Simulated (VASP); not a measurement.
# C₂H₄ICl: constrained RPA: how the levels kept from screening move one pair's Coulomb integrals

C₂H₄ICl, molecule in box, 8 atoms in the cell. PBE, constrained RPA for the effective Coulomb interaction; PAW potentials C_GW, Cl_GW, I_GW, H_GW (PBE set).

Room added around the molecule (Å): 8; Target states: HOMO and LUMO; Empty bands asked for: 382; Cutoff of the response function (eV): 80.

## Input

INCAR.step1:
```
SYSTEM = H4C2ICl
  ALGO = Normal
  EDIFF = 1E-7
  ENCUT = 420
  GGA = PE
  ISMEAR = -1
  LASPH = .TRUE.
  LCHARG = .FALSE.
  LWAVE = .TRUE.
  NELM = 150
  PREC = Accurate
  SIGMA = 0.02
```

INCAR.step2, as INCAR.step1 but for:
```
- NELM = 150
+ LOPTICS = .TRUE.
+ NBANDS = 395
+ NELM = 40
+ NELMIN = 12
```

INCAR.step3:
```
SYSTEM = H4C2ICl
  ALGO = CRPA
  ENCUT = 420
  ENCUTGW = 80
  GGA = PE
  ISMEAR = -1
  LASPH = .TRUE.
  LCHARG = .FALSE.
  LOCALIZED_BASIS = BLOCH
  LWAVE = .FALSE.
  NBANDS = 396
  NTARGET_STATES = 13 14
  PREC = Accurate
  PRECFOCK = Fast
  SIGMA = 0.02
```

INCAR.step4, as INCAR.step3 but for:
```
+ NCRPA_BANDS = 13 14
```

INCAR.step5 to INCAR.step6 change the same tag again: NCRPA_BANDS = 12 13 14 15, 11 12 13 14 15 16.

KPOINTS:
```
k-points
0
Gamma
  1 1 1
```

POSCAR:
```
H4C2ICl
1.0
   10.9700000000      0.0000000000      0.0000000000
    0.0000000000     11.2000000000      0.0000000000
    0.0000000000      0.0000000000     10.3300000000
C Cl I H
2 1 1 4
Direct
    0.5544484900      0.5838080300      0.5163697900
    0.5133272600      0.4557723200      0.5196708600
    0.6354694600      0.3572723200      0.4868828700
    0.3645305400      0.4268169600      0.3870087100
    0.5890519600      0.6075669600      0.4208615600
    0.4784594400      0.6427276800      0.5402323300
    0.6271832300      0.5968259000      0.5873184900
    0.4761713700      0.4298616000      0.6129912900
```

Commands (each step's output is kept before the next begins):
```
cat potpaw_PBE.64/C_GW/POTCAR potpaw_PBE.64/Cl_GW/POTCAR potpaw_PBE.64/I_GW/POTCAR potpaw_PBE.64/H_GW/POTCAR > POTCAR
cp INCAR.step1 INCAR
mpirun -np 4 vasp_std > vasp.out
cp INCAR.step2 INCAR
mpirun -np 4 vasp_std > vasp.out
cp INCAR.step3 INCAR
mpirun -np 4 vasp_std > vasp.out
rm WFULL*.tmp
cp INCAR.step4 INCAR
mpirun -np 4 vasp_std > vasp.out
rm WFULL*.tmp
cp INCAR.step5 INCAR
mpirun -np 4 vasp_std > vasp.out
rm WFULL*.tmp
cp INCAR.step6 INCAR
mpirun -np 4 vasp_std > vasp.out
```

## Result

- Smallest screened Coulomb mean in the table (eV): 6.31
- Largest (eV): 6.39

The same integrals with different levels kept from screening:

| Transitions left out of the screening | Number of target states | Screened Coulomb mean (eV) | Screened exchange between states (eV) | Bare exchange between states (eV) |
|---|---|---|---|---|
| nothing | 2 | 6.31 | 0.21 | 0.40 |
| HOMO and LUMO (bands 13 to 14) | 2 | 6.32 | 0.26 | 0.40 |
| HOMO-1 to LUMO+1 (bands 12 to 15) | 2 | 6.33 | 0.26 | 0.40 |
| HOMO-2 to LUMO+2 (bands 11 to 16) | 2 | 6.39 | 0.27 | 0.40 |

Target levels:

| Band | Energy (eV) | Occupation |
|---|---|---|
| 13 | -5.79 | 1.00 |
| 14 | -1.74 | 0.00 |

Limits: another level lies only 0.06 eV from the targets, so small changes of the settings can swap it in.

VASP 6.6.1 took 235 s on 4 cores (AMD EPYC 7R13 (Zen 3)), a shared host.
